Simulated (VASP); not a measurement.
# ZrSeS in VASP: single point with HSE06

Aim: the single point of ZrSeS with HSE06.

Everything below comes from runs of VASP 6.6.1. Logs are shortened: lines on timing, memory, paths and dates and some standing lists are left out, and cuts for length are marked.

**1. The cell of the first run**

The cell holds a slab with vacuum, 3 atoms: a = 3.665 Å, b = 3.665 Å, c = 29.200 Å, α = 90.00°, β = 90.00°, γ = 120.00°.

**2. Single point, HSE06**

POSCAR

```
ZrSeS
1.0
    3.6648470463      0.0000000000      0.0000000000
   -1.8324235232      3.1738506431      0.0000000000
    0.0000000000      0.0000000000     29.2000000000
Zr S Se
1 1 1
Direct
    0.0000000000      0.0000000000      0.5040780038
    0.3333333333      0.6666666667      0.5512874937
    0.6666666667      0.3333333333      0.4487125063
```

INCAR.step1

```
  PREC = Accurate
  ENCUT = 520
  EDIFF = 1E-5
  ISMEAR = 0
  SIGMA = 0.01
  LREAL = F
  LASPH = T
  NELM = 80
  ALGO = Normal
  ISIF = 2
  LWAVE = T
  LCHARG = F
  LDIPOL = T
  IDIPOL = 3
  DIPOL = 0.5 0.5 0.501
  NBANDS = 19
  GGA = PE
  LUSENCCL = F
```

INCAR.step2

```
  PREC = Accurate
  ENCUT = 520
  EDIFF = 1E-6
  ISMEAR = 0
  SIGMA = 0.01
  LREAL = F
  LASPH = T
  NELM = 80
  ALGO = Normal
  ISIF = 2
  LWAVE = F
  LCHARG = F
  LDIPOL = T
  IDIPOL = 3
  DIPOL = 0.5 0.5 0.501
  GGA = PE
  LHFCALC = T
  HFSCREEN = 0.2079
  PRECFOCK = Normal
  NBANDS = 19
  ISTART = 1
  LUSENCCL = F
```

KPOINTS

```
Automatic mesh
0
Gamma
  6 6 1
```

Potentials or basis: VASP PAW PBE potentials, release 64 (Zr_sv, S, Se).

Run with:

```bash
cat potpaw_PBE.64/Zr_sv/POTCAR potpaw_PBE.64/S/POTCAR potpaw_PBE.64/Se/POTCAR > POTCAR
cp INCAR.step1 INCAR
mpirun -np 1 vasp_std > vasp.out
cp INCAR.step2 INCAR
mpirun -np 1 vasp_std > vasp.out
```

OUTCAR:

```text
PREC = Accurate
   ENCUT = 520
   EDIFF = 1E-6
   ISMEAR = 0
   LREAL = F
   LASPH = T
   NELM = 80
   ISIF = 2
   GGA = PE
   LHFCALC = T
   HFSCREEN = 0.2079
   PRECFOCK = Normal
   ISTART = 1

 ion  position               nearest neighbor table
   1  0.000  0.000  0.504-   2 2.53   2 2.53   2 2.53   3 2.66   3 2.66   3 2.66
   2  0.333  0.667  0.551-   1 2.53   1 2.53   1 2.53
   3  0.667  0.333  0.449-   1 2.66   1 2.66   1 2.66

  LATTYP: Found a hexagonal cell.
 ALAT       =     3.6648470463
 C/A-ratio  =     7.9675903608

  Lattice vectors:

 A1 = (   3.6648470463,   0.0000000000,   0.0000000000)
 A2 = (  -1.8324235232,   3.1738506431,   0.0000000000)
 A3 = (   0.0000000000,   0.0000000000,  29.2000000000)

Analysis of symmetry for initial positions (statically):
=====================================================================
 Subroutine PRICEL returns:
 Original cell was already a primitive cell.

 Routine SETGRP: Setting up the symmetry group for a
 hexagonal supercell.

 Subroutine GETGRP returns: Found  6 space group operations
 (whereof  6 operations were pure point group operations)
 out of a pool of 24 trial point group operations.

The static configuration has the point symmetry C_3v.

Analysis of symmetry for dynamics (positions and initial velocities):
=====================================================================
 Subroutine PRICEL returns:
 Original cell was already a primitive cell.

 Routine SETGRP: Setting up the symmetry group for a
 hexagonal supercell.

 Subroutine GETGRP returns: Found  6 space group operations
 (whereof  6 operations were pure point group operations)
 out of a pool of 24 trial point group operations.

The dynamic configuration has the point symmetry C_3v.

 Subroutine INISYM returns: Found  6 space group operations
 (whereof  6 operations are pure point group operations),
 and found     1 'primitive' translations

----------------------------------------------------------------------------------------

                                     Primitive cell

  volume of cell :     339.6450

[... 79 lines left out ...]
   ISYM   =      3    0-nonsym 1-usesym 2-fastsym
   POTIM  = 0.5000    time-step for ionic-motion
   TEBEG  =    0.0;   TEEND  =   0.0 temperature during run
   PSTRESS=    0.0 pullay stress
   NELECT =      24.0000    total number of electrons
   NUPDOWN=      -1.0000    fix difference up-down
   EMIN   =  10.00;   EMAX   =-10.00  energy-range for DOS
   EFERMI =   0.00;   METHOD = LEGACY
   ISMEAR =     0;   SIGMA  =   0.01  broadening in eV -4-tet -1-fermi 0-gaus
   EFERMI_NEDOS =   21; number of points for ismear=-14 and -15
   IALGO  =     38    algorithm
   IMIX   =      1    mixing-type and parameters
     AMIX     =   0.40;   BMIX     =  1.00
     AMIX_MAG =   1.60;   BMIX_MAG =  1.00
  volume/ion in A,a.u.               =     113.21       764.01
  Fermi-wavevector in a.u.,A,eV,Ry     =   0.676815  1.278996  6.232543  0.458079
  Thomas-Fermi vector in A             =   1.754240
   LORBIT       =      0    0 simple, 1 ext, 2 COOP (PROOUT), +10 PAW based schemes
   GGA     = PE    functional components
   LHFCALC =     T    Hartree Fock is set to
   PRECFOCK=normal    Normal, Fast or Accurate (Low or Medium for compatibility)
   ENCUT4O =  -1.0   cutoff for four orbital integrals eV
   NKREDX  =     1    reduce k-point grid by
   NKREDY  =     1    reduce k-point grid by
   NKREDZ  =     1    reduce k-point grid by
   AEXX    =    0.2500 exact exchange contribution
   HFSCREEN=    0.2079 screening length (either q_TF or 0.3 A-1)
   HFSCREENC=   0.2079 screening length for correlation (either q_TF or 0.3 A-1)
   ENCUTFOCK=  -1.0 apply spherical cutoff to Coloumb kernel
   IVDW    =     0    specifies the selected vdW correction
   LEPSILON=     F    determine dielectric tensor
   LRPA    =     F    only Hartree local field effects (RPA)
 non-spin polarized calculation
 Gauss-broadening in eV      SIGMA  =   0.01
  energy-cutoff  :      520.00
  volume of cell :      339.64
 maximum number of plane-waves:      9177
 NGX is ok and might be reduce to    28
  NGX = 24; NGY = 24; NGZ =168

 number of electron      24.0000001 magnetization

 dipolmoment           0.000000      0.000000     -0.004119 electrons x Angstroem

 Free energy of the ion-electron system (eV)
  ---------------------------------------------------
  ext. energy  EPLUGINS =         0.00000000
  ---------------------------------------------------
  free energy    TOTEN  =       -24.35703785 eV

  energy without entropy =      -24.35703785  energy(sigma->0) =      -24.35703785

 E-fermi :  -3.9224     XC(G=0):  -1.9249

 val. band max:       -4.0571033360   @ k =   0.0000   0.0000   0.0000
 cond. band min:      -2.7392205161   @ k =   0.5000   0.0000   0.0000
 fundamental gap:      1.3178828199
 Fermi energy:        -3.9224292389

 k-point     1 :       0.0000    0.0000    0.0000
  band No.  band energies     occupation
      1     -56.7416      2.00000
      2     -33.4443      2.00000
      3     -33.2619      2.00000
      4     -33.2619      2.00000
      5     -18.4961      2.00000
      6     -17.2211      2.00000
[... 131 lines left out ...]
      6     -16.8912      2.00000
[... 11 lines left out ...]
     18       4.7742      0.00000
     19       5.1861      0.00000

------------------------ aborting loop because EDIFF is reached ----------------------------------------

 vacuum level on the upper side and lower side of the slab       (xc-potential included)        -0.030         0.033

  FORCE on cell =-STRESS in cart. coord.  units (eV):
  Direction    XX          YY          ZZ          XY          YZ          ZX
  --------------------------------------------------------------------------------------
  -------------------------------------------------------------------------------------
  Total        1.9535901      1.9535901      0.9490239     -0.0000000     -0.0000000      0.0000000
  in kB        9.2154985      9.2154985      4.4767469     -0.0000000     -0.0000000      0.0000000
  external PRESSURE =       7.6359147 kB  Pullay stress =       0.0000000 kB

 VOLUME and BASIS-vectors are now :
 -----------------------------------------------------------------------------
  energy-cutoff  :      520.00
  volume of cell :      339.64
      direct lattice vectors                 reciprocal lattice vectors
     3.664847046  0.000000000  0.000000000     0.272862684  0.157537344 -0.000000000
    -1.832423523  3.173850643  0.000000000     0.000000000  0.315074688  0.000000000
     0.000000000  0.000000000 29.200000000     0.000000000 -0.000000000  0.034246575

 POSITION                                       TOTAL-FORCE (eV/Angst)
 -----------------------------------------------------------------------------------
      0.00000      0.00000     14.71908        -0.000000     -0.000000     -0.114597
     -0.00000      2.11590     16.09759        -0.000000      0.000000      0.393335
      1.83242      1.05795     13.10241         0.000000     -0.000000     -0.278738
 -----------------------------------------------------------------------------------
    total drift:                               -0.000000      0.000000     -0.000130

  FREE ENERGIE OF THE ION-ELECTRON SYSTEM (eV)
  ---------------------------------------------------
  free  energy   TOTEN  =       -24.3570378471 eV

  energy  without entropy=      -24.3570378471  energy(sigma->0) =      -24.35703785

 vacuum level on the upper side and lower side of the slab         2.158         2.223
```

It took 13 min on 1 × NVIDIA H100 80GB with 1 thread of Intel Xeon Platinum 8481C at 2.70GHz (Sapphire Rapids), shared host; peak memory 1.3 GiB.

Results:

```
Free energy            : -24.3570 eV
Largest force          : 0.393 eV/Å
Band gap on the k mesh : 1.32 eV (least direct gap 2.03 eV)
```

Forces on the atoms (eV/Å):
```
Zr   0.000  0.000 -0.115
S    0.000  0.000  0.393
Se   0.000  0.000 -0.279
```

Levels at points of the mesh, in eV from the valence-band top:
| k point | band 8 | band 9 | band 10 | band 11 | band 12 | band 13 | band 14 | band 15 | band 16 | band 17 |
| --- | --- | --- | --- | --- | --- | --- | --- | --- | --- | --- |
| (0.00, 0.00, 0.00) | -3.37 | -3.37 | -1.39 | 0.00 | 0.00 | 2.03 | 2.03 | 2.95 | 5.67 | 5.85 |
| (0.50, 0.00, 0.00) | -3.69 | -3.20 | -3.03 | -1.75 | -1.21 | 1.32 | 3.98 | 4.36 | 6.23 | 6.42 |

Caveat: the PAW data sets were made with another functional, which shifts forces and pressure a little.
